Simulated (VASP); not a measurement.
Level of theory: PBEsol GGA, VASP's PBE PAW potentials (set 64) (plane waves; VASP 6.6.1).

Input for VASP

File KPOINTS:
```
K-points
0
gamma
 5 5 4
0 0 0
```

**POSCAR**
```
CdTe
1
    4.6736930400     0.0000000000     0.0000000000
    0.0000000000     4.6736930400     0.0000000000
    0.0000000000     0.0000000000     6.3380965312
Cd Te
2 2
Direct
  0.0000000000   0.0000000000   0.0000000000
  0.5000000000   0.5000000000   0.5000000000
  0.5000000000   0.0000000000   0.2500000000
  0.0000000000   0.5000000000   0.7500000000
```

INCAR:
```
SYSTEM = CdTe
PREC = Accurate
ENCUT = 500
EDIFF = 1E-6
NELM = 100
ALGO = Normal
LREAL = .FALSE.
LASPH = .TRUE.
ISMEAR = 0
SIGMA = 0.05
GGA = PS
LMAXMIX = 4
LWAVE = .FALSE.
LCHARG = .FALSE.
IBRION = 2
ISIF = 3
NSW = 30
EDIFFG = -0.01
LATTICE_CONSTRAINTS = .FALSE. .FALSE. .TRUE.
```

POTCAR, in this order: Cd Te (PBE.64 set). Program: vasp_std.

The run wrote:

### OSZICAR
```
       N       E                     dE             d eps       ncg     rms          rms(c)
DAV:   1     0.224797554264E+03    0.22480E+03   -0.15979E+04   792   0.137E+03
DAV:   2     0.496240448347E-01   -0.22475E+03   -0.22047E+03   894   0.326E+02
DAV:   3    -0.113274760319E+02   -0.11377E+02   -0.11352E+02   912   0.749E+01
DAV:   4    -0.114729410897E+02   -0.14547E+00   -0.14544E+00  1012   0.751E+00
DAV:   5    -0.114745702903E+02   -0.16292E-02   -0.16292E-02   926   0.790E-01    0.768E+00
DAV:   6    -0.109921560076E+02    0.48241E+00   -0.12379E+00   858   0.119E+01    0.624E+00
DAV:   7    -0.109614940879E+02    0.30662E-01   -0.36036E-01   840   0.332E+00    0.254E+00
DAV:   8    -0.109590286294E+02    0.24655E-02   -0.28746E-02   864   0.196E+00    0.767E-01
DAV:   9    -0.109590423763E+02   -0.13747E-04   -0.30518E-03   870   0.610E-01    0.213E-01
DAV:  10    -0.109589853892E+02    0.56987E-04   -0.48595E-04   882   0.222E-01    0.778E-02
DAV:  11    -0.109590367534E+02   -0.51364E-04   -0.32183E-04   878   0.145E-01    0.451E-02
DAV:  12    -0.109590252481E+02    0.11505E-04   -0.49966E-05   912   0.703E-02    0.302E-02
DAV:  13    -0.109590247597E+02    0.48833E-06   -0.50606E-06   864   0.105E-02
   1 F= -.10959025E+02 E0= -.10959025E+02  d E =-.109590E+02
```

File OUTCAR:
```
------------------------ aborting loop because EDIFF is reached ----------------------------------------
  FORCE on cell =-STRESS in cart. coord.  units (eV):
  Direction    XX          YY          ZZ          XY          YZ          ZX
  --------------------------------------------------------------------------------------
  Total       -0.5237089     -0.5237089     -0.0068313      0.0000000      0.0000000      0.0000000
  in kB       -6.0606794     -6.0606794     -0.0790558      0.0000000      0.0000000      0.0000000
  external PRESSURE =      -4.0668048 kB  Pullay stress =       0.0000000 kB
  volume of cell :      138.45
      direct lattice vectors                 reciprocal lattice vectors
     4.673693040  0.000000000  0.000000000     0.213963560  0.000000000  0.000000000
     0.000000000  4.673693040  0.000000000     0.000000000  0.213963560  0.000000000
     0.000000000  0.000000000  6.338096531     0.000000000  0.000000000  0.157776076
  FREE ENERGIE OF THE ION-ELECTRON SYSTEM (eV)
  ---------------------------------------------------
  free  energy   TOTEN  =       -10.9590247597 eV

  energy  without entropy=      -10.9590247597  energy(sigma->0) =      -10.95902476

 reached required accuracy - stopping structural energy minimisation
```
(Selected blocks of OUTCAR.)

### OUTCAR
```
 val. band max:        2.1412634692   @ k =   0.0000   0.0000   0.0000

 cond. band min:       2.6638951511   @ k =   0.0000   0.0000   0.0000


 Fermi energy:         2.3586790898

 k-point     1 :       0.0000    0.0000    0.0000
  band No.  band energies     occupation
      1      -9.0527      2.00000
      2      -8.5314      2.00000
      3      -6.1415      2.00000
      4      -6.1415      2.00000
      5      -6.1321      2.00000
      6      -5.9969      2.00000
      7      -5.9817      2.00000
      8      -5.9817      2.00000
      9      -5.8903      2.00000
     10      -5.8840      2.00000
     11      -5.8548      2.00000
     12      -5.3805      2.00000
     13      -2.0713      2.00000
     14       0.1166      2.00000
     15       0.1166      2.00000
     16       2.0165      2.00000
     17       2.0165      2.00000
     18       2.1413      2.00000
     19       2.6639      0.00000
     20       4.4528      0.00000
     21       4.4908      0.00000
     22       6.6253      0.00000

 k-point     2 :       0.2000    0.0000    0.0000
  band No.  band energies     occupation
      1      -8.9594      2.00000
      2      -8.5392      2.00000
      3      -6.1268      2.00000
      4      -6.1088      2.00000
      5      -6.0687      2.00000
      6      -6.0203      2.00000
      7      -5.9979      2.00000
      8      -5.9513      2.00000
      9      -5.8941      2.00000
     10      -5.8839      2.00000
     11      -5.8661      2.00000
     12      -5.3555      2.00000
     13      -2.0385      2.00000
     14      -0.3525      2.00000
     15       0.3211      2.00000
     16       0.4286      2.00000
     17       1.6249      2.00000
     18       1.8855      2.00000
     19       3.9514      0.00000
     20       4.6384      0.00000
     21       5.7796      0.00000
     22       6.4969      0.00000

 k-point     3 :       0.4000    0.0000    0.0000
  band No.  band energies     occupation
      1      -8.7575      2.00000
...
```

Unless said otherwise, spin-orbit coupling is left out, though it shifts the bands of the heavy elements here.

The compound is CdTe in the zinc blende structure. This cell is a film held at an in-plane strain of +2 % and +2 %.
